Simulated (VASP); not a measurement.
# Native point defects of WS2 (Tungstenite), part 8 of 17

Which native defect is cheapest in WS2 (Tungstenite), and how does that change with the growth condition? The start is a cell from a database of measured crystal structures.

VASP 6.6.1, plane waves and PAW; the level of theory is named at each step.

So far. Step 8 (Relaxing the defect, 53 atoms, charge 0, defect W …): Levels at the Fermi energy are partly filled: the carrier is shared among close levels or spread over a band.

The database entry behind the starting cell differs from later determinations by our own check (an axis about 1.4 % long against later determinations), so it need not match the best structure at ambient conditions.

## (9) Relax the defect, with spin, 53 atoms, charge 0, defect W vacancy

This step: LDA, spin-polarised, with small moments to start from; plane waves and PAW (W, S) (VASP 6.6.1).

The run without spin left next to no gap between filled and empty levels, or none was read from it, so the cell relaxes again with spin allowed, from small moments on four atoms at or near the defect.

Contents of INCAR:

```
SYSTEM = W17S36
PREC = Normal
ENCUT = 300
EDIFF = 1E-05
NELM = 120
ISMEAR = 0
SIGMA = 0.05
LREAL = Auto
ALGO = Fast
GGA = CA
NBANDS = 200
ISPIN = 2
MAGMOM = 0 0 0 0 0 0 0 0 0 0 0 0 0 0 0 0 0 0 0 0 0 0 0 0 0 0 0 0 0.6 0 0 0 0 0 0 0 0 0 0 0 0 0 0 0 0.6 0 0.6 0.6 0 0 0 0 0
LASPH = .TRUE.
LMAXMIX = 4
LORBIT = 11
LWAVE = True
LCHARG = .FALSE.
NCORE = 8
IBRION = 2
NSW = 40
ISIF = 2
EDIFFG = -0.03
POTIM = 0.4
MAXMIX = 40
ISYM = 0
```

Contents of POSCAR:

```
W17S36
1.0
    9.3686277393      0.0000000000      0.0000000000
   -4.6843138698      8.1134696208      0.0000000000
    0.0000000000      0.0000000000     12.1333678035
W S
17 36
Direct
    0.2185001108      0.4419910041      0.7502796517
    0.2194573060      0.7783794585      0.7502701375
    0.5565869086      0.1143550832      0.7504817652
    0.5564160808      0.4415680763      0.7503752067
    0.5555198544      0.7777947755      0.7502236159
    0.8915979658      0.1143004724      0.7499571241
    0.8893236420      0.4452950307      0.7501941409
    0.8917700986      0.7779258369      0.7503220756
    0.1110356989      0.2221476421      0.2500434588
    0.1110208719      0.5555552401      0.2500560580
    0.1109991019      0.8889679923      0.2500363816
    0.4442962057      0.2221612932      0.2500330416
    0.4442903474      0.5552922798      0.2500603267
    0.4442984032      0.8890391437      0.2500780694
    0.7777246386      0.2221635686      0.2500594564
    0.7777096613      0.5555714869      0.2500390886
    0.7780159066      0.8890213484      0.2500627181
    0.2221225429      0.1110912880      0.3787794775
    0.2220190871      0.4441635738      0.3788758423
    0.2219854554      0.7779563509      0.3788732692
    0.5554387610      0.1112763269      0.3788624385
    0.5554324291      0.4441808733      0.3788524957
    0.5556227949      0.7778158165      0.3786312712
    0.8889992829      0.1111587359      0.3788916796
    0.8887266004      0.4443905768      0.3786244549
    0.8889776710      0.7778499020      0.3788755743
    0.1115938837      0.2228519002      0.8766898285
    0.1101911870      0.5559981236      0.8791285897
    0.1115041220      0.8902807804      0.8768204695
    0.4455818690      0.2226513504      0.8774596595
    0.4431068699      0.5530948499      0.8777384268
    0.4437389786      0.8902398978      0.8781461922
    0.7792963660      0.2239199965      0.8790659214
    0.7787769415      0.5556019177      0.8792667049
    0.7798628742      0.8903009650      0.8779573924
    0.2221106002      0.1111006989      0.1212512041
    0.2220219171      0.4441865751      0.1212033814
    0.2220245450      0.7779426820      0.1212245124
    0.5554590875      0.1112300565      0.1212248877
    0.5554186006      0.4442098188      0.1212095342
    0.5556130508      0.7778280504      0.1214861945
    0.8889934069      0.1111439785      0.1211893348
    0.8887455144      0.4443725740      0.1214556141
    0.8889495532      0.7778612250      0.1211676334
    0.1109863435      0.2228974945      0.6232336191
    0.1102494515      0.5559993522      0.6213188270
    0.1117020932      0.8906623881      0.6240391019
    0.4440226507      0.2222144862      0.6241668186
    0.4430820839      0.5529865646      0.6228451484
    0.4437820845      0.8903931681      0.6225015503
    0.7786343246      0.2238717975      0.6213738360
    0.7786717389      0.5556181677      0.6213459107
    0.7798088643      0.8900233638      0.6224087366
```

Contents of KPOINTS:

```
Automatic mesh
0
Gamma
2 2 1
0 0 0
```

PAW data sets: W and S (LDA family, release 64).

Launch:

```console
mpirun -np 8 vasp_std
```

The program printed:

```text
[... set-up lines as in an earlier step ...]
 entering main loop
       N       E                     dE             d eps       ncg     rms          rms(c)
DAV:   1     0.114883680957E+04    0.11488E+04   -0.10304E+05  3256   0.909E+02
DAV:   2    -0.355124657190E+03   -0.15040E+04   -0.14309E+04  4080   0.223E+02
DAV:   3    -0.472992616637E+03   -0.11787E+03   -0.11585E+03  3904   0.640E+01
DAV:   4    -0.477367713597E+03   -0.43751E+01   -0.43512E+01  4424   0.122E+01
DAV:   5    -0.477458239665E+03   -0.90526E-01   -0.90229E-01  4016   0.185E+00    0.129E+02
RMM:   6    -0.455841682264E+03    0.21617E+02   -0.89843E+01  3368   0.136E+01    0.536E+01
RMM:   7    -0.453494641458E+03    0.23470E+01   -0.24025E+01  3200   0.860E+00    0.283E+01
RMM:   8    -0.452311771879E+03    0.11829E+01   -0.10193E+01  3312   0.552E+00    0.360E+00
RMM:   9    -0.452333387901E+03   -0.21616E-01   -0.22266E+00  3593   0.270E+00    0.251E+00
RMM:  10    -0.452255097679E+03    0.78290E-01   -0.44190E-01  3389   0.111E+00    0.122E+00
RMM:  11    -0.452254947912E+03    0.14977E-03   -0.14021E-01  3486   0.595E-01    0.706E-01
RMM:  12    -0.452255015596E+03   -0.67684E-04   -0.39416E-02  3654   0.299E-01    0.535E-01
RMM:  13    -0.452257678776E+03   -0.26632E-02   -0.98674E-03  3664   0.144E-01    0.459E-01
RMM:  14    -0.452259211407E+03   -0.15326E-02   -0.31706E-03  3712   0.768E-02    0.359E-01
RMM:  15    -0.452261158893E+03   -0.19475E-02   -0.24659E-03  3362   0.680E-02    0.230E-01
RMM:  16    -0.452261965838E+03   -0.80695E-03   -0.99409E-04  3298   0.467E-02    0.151E-01
RMM:  17    -0.452262447327E+03   -0.48149E-03   -0.15894E-03  3582   0.582E-02    0.620E-02
RMM:  18    -0.452262513139E+03   -0.65812E-04   -0.22839E-04  3278   0.288E-02    0.350E-02
RMM:  19    -0.452262512142E+03    0.99727E-06   -0.70662E-05  2715   0.135E-02
   1 F= -.45226251E+03 E0= -.45225096E+03  d E =-.452263E+03  mag=     1.3913
 curvature:   0.00 expect dE= 0.000E+00 dE for cont linesearch  0.000E+00
 trial: gam= 0.00000 g(F)=  0.495E-03 g(S)=  0.000E+00 ort = 0.000E+00 (trialstep = 0.100E+01)
 search vector abs. value=  0.495E-03
 bond charge predicted
       N       E                     dE             d eps       ncg     rms          rms(c)
DAV:   1    -0.452262824045E+03   -0.31091E-03   -0.30992E-02  3672   0.292E-01    0.100E-01
RMM:   2    -0.452262885980E+03   -0.61935E-04   -0.90968E-04  3200   0.596E-02    0.357E-02
RMM:   3    -0.452262901049E+03   -0.15069E-04   -0.21113E-04  3379   0.248E-02    0.352E-02
RMM:   4    -0.452262902088E+03   -0.10387E-05   -0.32874E-05  2229   0.987E-03
   2 F= -.45226290E+03 E0= -.45225154E+03  d E =-.389946E-03  mag=     1.4043
 trial-energy change:   -0.000390  1 .order   -0.000367   -0.000495   -0.000240
 step:   1.9370(harm=  1.9370)  dis= 0.00276  next Energy=  -452.262992 (dE=-0.480E-03)
 reached required accuracy - stopping structural energy minimisation
 writing wavefunctions
```

Run time: 1.7 min. Hardware: 8 MPI ranks of Intel Xeon 6975P-C (Granite Rapids), shared host; peak memory 1.4 GiB.

From OUTCAR (step 9):

```text
   NELECT =     318.0000    total number of electrons

 E-fermi :   6.2611

 spin component 1
 k-point     1 :       0.0000    0.0000    0.0000
  band No.  band energies     occupation
    ...
    155       5.7456      1.00000
    156       5.7462      1.00000
    157       5.8171      1.00000
    158       6.1457      0.99945
    159       6.1469      0.99938
    160       6.6301      0.00000
    161       6.6456      0.00000
    162       6.7536      0.00000
    163       7.7596      0.00000
    164       7.7596      0.00000
    ...

 k-point     2 :       0.5000    0.0000    0.0000
  band No.  band energies     occupation
    ...
    156       5.4724      1.00000
    157       5.5649      1.00000
    158       5.5726      1.00000
    159       6.0812      1.00000
    160       6.2110      0.92172
    161       6.3645      0.00172
    162       6.6961      0.00000
    163       7.4656      0.00000
    164       7.4709      0.00000
    165       8.0486      0.00000
    ...

  Total        0.4868970      0.0290421     -0.9689117      0.0061316     -0.0177293      0.0304510
  in kB        0.8458312      0.0504515     -1.6831810      0.0106517     -0.0307992      0.0528991
  external PRESSURE =      -0.2622994 kB  Pullay stress =       0.0000000 kB

 POSITION                                       TOTAL-FORCE (eV/Angst)
 -----------------------------------------------------------------------------------
     -0.02254      3.58677      9.10322         0.014727      0.010286     -0.005407
     -1.58926      6.31479      9.10360         0.004788     -0.010542     -0.001316
      4.67888      0.92801      9.10603         0.002456      0.005696     -0.004928
      3.14406      3.58407      9.10457        -0.010969      0.012984     -0.002413
      1.56121      6.31095      9.10302         0.003339     -0.000081     -0.004776
      7.81673      0.92754      9.10013        -0.011037      0.003493     -0.000811
      6.24596      3.61229      9.10291        -0.000644     -0.005960     -0.007703
      4.71033      6.31113      9.10389        -0.001065     -0.001016     -0.007732
     -0.00044      1.80237      3.03374        -0.000420     -0.000734      0.005465
     -1.56231      4.50744      3.03392        -0.001695     -0.000979      0.004661
     -3.12432      7.21263      3.03352         0.000350     -0.000572      0.008828
      3.12178      1.80247      3.03349        -0.001210      0.000730      0.008310
      1.56119      4.50538      3.03389        -0.001461      0.000093      0.006271
     -0.00214      7.21318      3.03405         0.000131     -0.001480      0.006376
      6.24548      1.80252      3.03382        -0.001057      0.000578      0.006949
      4.68354      4.50764      3.03358         0.000184     -0.000538      0.007931
      3.12440      7.21306      3.03382        -0.001953     -0.000854      0.007078
      1.56058      0.90133      4.59602        -0.000126     -0.000139     -0.002039
     -0.00070      3.60365      4.59716        -0.001172     -0.001030     -0.001732
     -1.56454      6.31184      4.59715        -0.001284     -0.000627     -0.002537
      4.68241      0.90286      4.59699        -0.000625      0.000009     -0.002898
      3.12294      3.60386      4.59692        -0.000496     -0.000127     -0.002680
      1.56183      6.31074      4.59438        -0.001372      0.000127     -0.001580
      7.80801      0.90193      4.59733        -0.001151     -0.000160     -0.002819
[...]
-----------------------------------------------------------------------------------
    total drift:                                0.047389      0.032056     -0.002304

  FREE ENERGIE OF THE ION-ELECTRON SYSTEM (eV)
  ---------------------------------------------------
  free  energy   TOTEN  =      -452.2629020876 eV

  energy  without entropy=     -452.2401724066  energy(sigma->0) =     -452.25153725

 magnetization (x)
# of ion       s       p       d       tot
------------------------------------------
    1        0.002   0.002   0.045   0.049
    2        0.002   0.002   0.046   0.050
    3        0.002   0.002   0.048   0.051
    4        0.002   0.002   0.046   0.049
    5       -0.000  -0.001  -0.002  -0.003
    6        0.002   0.002   0.048   0.052
    7       -0.000   0.003   0.003   0.005
    8        0.002   0.002   0.045   0.049
    9       -0.000  -0.000  -0.001  -0.001
   10       -0.000   0.000   0.001   0.001
   11       -0.000  -0.000  -0.001  -0.001
   12       -0.000  -0.000  -0.001  -0.001
   13       -0.000   0.000   0.002   0.003
   14       -0.000   0.000   0.002   0.003
   15       -0.000   0.000   0.001   0.001
   16       -0.000   0.000   0.001   0.001
   17       -0.000   0.000   0.002   0.003
   18       -0.000   0.000   0.000   0.000
   19        0.000   0.001   0.000   0.001
   20        0.000   0.001   0.000   0.001
   21        0.000   0.001   0.000   0.001
   22        0.000   0.001   0.000   0.001
   23       -0.000   0.000   0.000   0.000
[...]
--------------------------------------------------
tot          0.031   0.668   0.286   0.985

[... 6 parts as in an earlier step ...]

[... 10 further parts left out ...]
```

Hardly anything moved in the relaxation; the energy changed by under 0.2 meV an atom.

Numbers from this step:

| Property | Result |
| --- | --- |
| electronic cycles | 23 |
| free energy (TOTEN) | -452.2629 eV |
| energy at zero smearing | -452.2515 eV |
| Fermi energy | 6.261 eV |
| moment of the cell, from the last line of the log | 1.404 μB |

Spin moment in the PAW sphere by element, in μB:

```tsv
element	atoms	mean	spread (r.m.s.)	least	largest
W	17	0.0183	0.0235	-0.0030	0.0520
S	36	0.0188	0.0353	0.0000	0.0990
```

The atoms nearest the centre:

```tsv
atom	distance (Å)	spin moment in the PAW sphere (μB)
S47	2.35	0.0990
S48	2.36	0.0970
S29	2.36	0.0990
S27	2.37	0.0950
S45	2.37	0.0980
S30	2.38	0.0970
W2	3.11	0.0500
W8	3.11	0.0490
W6	3.11	0.0520
W4	3.11	0.0490
W3	3.12	0.0510
W1	3.12	0.0490
S49	3.90	0.0040
S31	3.91	0.0050
```

The run ended after 2 ionic steps, 0.000 eV below its first step, once the forces on the free atoms met EDIFFG = -0.03.

The 6 first neighbours (S) lie 2.39 Å from the site in the perfect crystal and 2.37 Å on average after the relaxation (-0.9 %).

Levels at the Fermi energy are partly filled: the carrier is shared among close levels or spread over a band.

## (10) One level near or in the gap, 53 atoms, spin collinear, defect W vacancy

A level inside the host's gap should belong to the defect; its partial density shows whether it is localised there.

Changes to INCAR since step 9:

```diff
@@ -15,12 +15,10 @@
 LMAXMIX = 4
-LORBIT = 11
-LWAVE = True
+LWAVE = .FALSE.
 LCHARG = .FALSE.
-NCORE = 8
-IBRION = 2
-NSW = 40
-ISIF = 2
-EDIFFG = -0.03
-POTIM = 0.4
-MAXMIX = 40
 ISYM = 0
+ISTART = 1
+LPARD = .TRUE.
+IBAND = 162
+KPUSE = 1
+LSEPB = .FALSE.
+LSEPK = .FALSE.
```

Contents of POSCAR:

```
W17S36
1.0
    9.3686277393      0.0000000000      0.0000000000
   -4.6843138698      8.1134696208      0.0000000000
    0.0000000000      0.0000000000     12.1333678035
W S
17 36
Direct
    0.2186317092      0.4420762362      0.7502633119
    0.2195186919      0.7783094260      0.7502946972
    0.5566090686      0.1143789708      0.7504951833
    0.5564667895      0.4417436139      0.7503744441
    0.5555600667      0.7778363324      0.7502466814
    0.8915121525      0.1143214638      0.7500084071
    0.8892999099      0.4452210079      0.7502373803
    0.8917063755      0.7778584946      0.7503182654
    0.1110252803      0.2221447988      0.2500324012
    0.1110148714      0.5555500596      0.2500477839
    0.1109976057      0.8889703558      0.2500142678
    0.4442952591      0.2221578216      0.2500121918
    0.4442885120      0.5552967523      0.2500453014
    0.4442905234      0.8890380084      0.2500586267
    0.7777198101      0.2221634786      0.2500391741
    0.7777045313      0.5555745536      0.2500194395
    0.7780075719      0.8890225593      0.2500395128
    0.2221203726      0.1110900850      0.3787921765
    0.2220035965      0.4441558752      0.3788856534
    0.2219747541      0.7779459497      0.3788849858
    0.5554365696      0.1112796912      0.3788718000
    0.5554315649      0.4441821154      0.3788658174
    0.5556134002      0.7778104465      0.3786566270
    0.8890028139      0.1111641773      0.3789000698
    0.8887228902      0.4443885298      0.3786413755
    0.8889786500      0.7778488690      0.3788879498
    0.1115464990      0.2227454455      0.8765914776
    0.1101975602      0.5559826170      0.8791085753
    0.1115630910      0.8903327550      0.8767196965
    0.4455248722      0.2226005520      0.8773596921
    0.4431583925      0.5531564710      0.8777914754
    0.4437348567      0.8902022739      0.8781057504
    0.7792800748      0.2239322961      0.8790727996
    0.7787829058      0.5556031746      0.8792417453
    0.7798854455      0.8903086136      0.8779408280
    0.2221101452      0.1110967141      0.1212688113
    0.2220076143      0.4441763951      0.1212136730
    0.2220113713      0.7779370459      0.1212345591
    0.5554540676      0.1112370765      0.1212404786
    0.5554184289      0.4442070260      0.1212243585
    0.5556060022      0.7778223927      0.1214828488
    0.8889908824      0.1111506972      0.1212020679
    0.8887386530      0.4443724229      0.1214612586
    0.8889609184      0.7778607771      0.1211882859
    0.1109752689      0.2228457914      0.6233115381
    0.1102632414      0.5560004016      0.6213133846
    0.1117433492      0.8906885444      0.6240884237
    0.4439739905      0.2221503195      0.6242287917
    0.4431444472      0.5530539635      0.6227857889
    0.4437445041      0.8903682858      0.6225295622
    0.7786198522      0.2238859659      0.6213510839
    0.7786503604      0.5556168130      0.6213684771
    0.7797962939      0.8900308965      0.6223988929
```

KPOINTS is that of step 9.

The WAVECAR or CHGCAR of an earlier step is read.

Launch:

```console
mpirun -np 8 vasp_std
```

The program printed:

```text
[banner, memory and clock lines left out]
running    8 mpi-ranks, on    1 nodes
 distrk:  each k-point on    8 cores,    1 groups
 distr:  one band on    1 cores,    8 groups

 POSCAR found type information on POSCAR W S
 POSCAR found :  2 types and      53 ions
|                                                                             |
|           W    W    AA    RRRRR   N    N  II  N    N   GGGG   !!!           |
|           W    W   A  A   R    R  NN   N  II  NN   N  G    G  !!!           |
|           W    W  A    A  R    R  N N  N  II  N N  N  G       !!!           |
|           W WW W  AAAAAA  RRRRR   N  N N  II  N  N N  G  GGG   !            |
|           WW  WW  A    A  R   R   N   NN  II  N   NN  G    G                |
|           W    W  A    A  R    R  N    N  II  N    N   GGGG   !!!           |
|                                                                             |
|     For optimal performance we recommend to set                             |
|       NCORE = 2 up to number-of-cores-per-socket                            |
|     NCORE specifies how many cores store one orbital (NPAR=cpu/NCORE).      |
|     This setting can greatly improve the performance of VASP for DFT.       |
|     The default, NCORE=1 might be grossly inefficient on modern             |
|     multi-core architectures or massively parallel machines. Do your        |
|     Unfortunately you need to use the default for GW and RPA                |
|     calculations (for HF NCORE is supported but not extensively tested      |
|     yet).                                                                   |
|                                                                             |

 LDA part: xc-table for (Slater(with rela. corr.)+CA(PZ))
 , standard interpolation
 found WAVECAR, reading the header
 POSCAR, INCAR and KPOINTS ok, starting setup
 FFT: planning ... GRIDC
 FFT: planning ... GRID_SOFT
 FFT: planning ... GRID
 reading WAVECAR
 the WAVECAR file was read successfully
Calculating partial charge density.
NBMOD not found, set to   1
Use   1 KPOINTS:           1

*****************************************************
* Parameters from pardens
*****************************************************

NBMOD is set to   1
Selected bands:   162
Selected     1 kpoints to calculate charge density.
Selected k-points:     1
Calculating partial charge density only with a part of the kpoint set.
This may change the weights of the k-points.
So I hope you know, what you are doing.
k-point no.    1; bands inside the range    1
 162
Finished calculating partial charge density.
VASP will stop now.
```

It took 4 s on 8 MPI ranks; 24 s of CPU time.

Parts of OUTCAR (step 10):

```text
   NELECT =     318.0000    total number of electrons

[... 5 parts as in an earlier step ...]

[... 2 further parts left out ...]
```

Partial charge density in the ac plane at fractional y = 0.111, through the centre, with atoms of W and S within 0.45 Å of it. It is the smooth field of the valence electrons, not physical close to the nuclei.

Values in units of 1e-2 Å⁻³, 13 rows by 16 columns, each cell a mean:
```
0.1 0.0 0.1 0.2 0.2 0.0 0.0 0.1 0.0 0.0 0.0 0.0 0.0 0.0 0.0 0.0
0.1 0.4 0.6 0.6 0.6 0.6 0.2 0.1 0.5 0.8 0.2 0.0 0.1 0.5 0.8 0.2
0.2 0.2 0.4 0.5 0.4 0.3 0.1 0.6 3.0 3.6 0.9 0.5 0.6 1.7 4.7 1.0
0.4 0.1 0.3 0.4 0.3 0.2 0.1 1.4 3.2 3.7 1.9 0.9 1.4 2.5 4.4 2.0
0.1 0.5 0.7 0.6 0.7 0.7 0.2 0.1 1.3 1.8 0.3 0.0 0.1 1.0 2.1 0.4
0.1 0.1 0.2 0.3 0.2 0.1 0.0 0.1 0.0 0.0 0.0 0.0 0.0 0.0 0.0 0.0
0.0 0.0 0.1 0.2 0.1 0.0 0.0 0.0 0.1 0.1 0.0 0.0 0.0 0.1 0.1 0.1
0.0 0.0 0.1 0.4 0.2 0.0 0.0 0.1 0.6 0.6 0.1 0.0 0.0 0.3 0.7 0.3
0.0 0.1 0.0 0.0 0.0 0.0 0.1 0.0 0.0 0.0 0.1 0.1 0.1 0.1 0.0 0.0
0.0 0.1 0.1 0.1 0.1 0.1 0.1 0.0 0.0 0.0 0.0 0.1 0.1 0.0 0.0 0.0
0.0 0.0 0.0 0.0 0.0 0.0 0.1 0.0 0.0 0.0 0.0 0.1 0.1 0.0 0.0 0.0
0.0 0.0 0.1 0.2 0.1 0.0 0.0 0.1 0.4 0.4 0.1 0.0 0.0 0.2 0.5 0.2
0.0 0.0 0.1 0.3 0.2 0.0 0.0 0.1 0.3 0.3 0.1 0.0 0.0 0.2 0.4 0.2
```
Columns run along a (9.4 Å), rows up along c (12.1 Å). Atoms in or near the plane, at fractional coordinates: W at (0.56, 0.75), W at (0.89, 0.75), S at (0.22, 0.38), S at (0.56, 0.38), S at (0.89, 0.38), S at (0.22, 0.12), S at (0.56, 0.12), S at (0.89, 0.12).

(Part 8 of 17 ends here.)

[Lines on the potential files, build, host, timing and source positions are cut from VASP's logs without a mark.]

[Logs are printed without paths, hosts, clocks, repeated set-up lines and the standing remarks that a program may print on its own settings, such as how far it seeks lower states.]

[Hosts, paths, dates, database ids (printed as entryN), source tags and the programs' standing remarks are cut or masked in the printed files.]

[In band tables of VASP the shares of atoms and orbitals are scaled to a sum of 1 inside the atoms' spheres.]

[Runs that stopped without an error message from VASP are left out.]
